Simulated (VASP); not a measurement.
Data:

```yaml
crystal:
  lattice:
    - [1.83175, -3.17268, 0.00000]
    - [1.83175, 3.17268, 0.00000]
    - [0.00000, 0.00000, 6.45482]
  atoms:
    - { symbol: Sn, position: [0.00000, 0.00000, 0.00000] }
    - { symbol: S, position: [0.33333, 0.66667, 0.22961] }
    - { symbol: S, position: [0.66667, 0.33333, 0.77039] }
```

These are revTPSS meta-GGA, VASP's PBE PAW potentials (set 64) (plane waves; VASP) values and carry that method's errors. Run with 520 eV cut-off, 8×8×4 Γ-centred mesh, tetrahedra with Blöchl corrections, potentials Sn_d S.

The cores are frozen, which limits the accuracy of field gradients. Without a dispersion term in the relaxation, distances and binding between the weakly bound layers, chains or molecules are unreliable, and so is what depends on them.

Question: Give the principal components of the electric field gradient (V/Å²) and the asymmetry η at each nucleus.

Answer: 
```json
[
 {"atom": "Sn1", "Vxx": "-3.7", "Vyy": "-3.7", "Vzz": "7.5", "η": "0.00"},
 {"atom": "S2", "Vxx": "21.9", "Vyy": "21.9", "Vzz": "-43.9", "η": "0.00"},
 {"atom": "S3", "Vxx": "21.9", "Vyy": "21.9", "Vzz": "-43.9", "η": "0.00"}
]
```

The compound is SnS2 in the 1T layered structure. It was relaxed first, which changed the volume by +10 %.
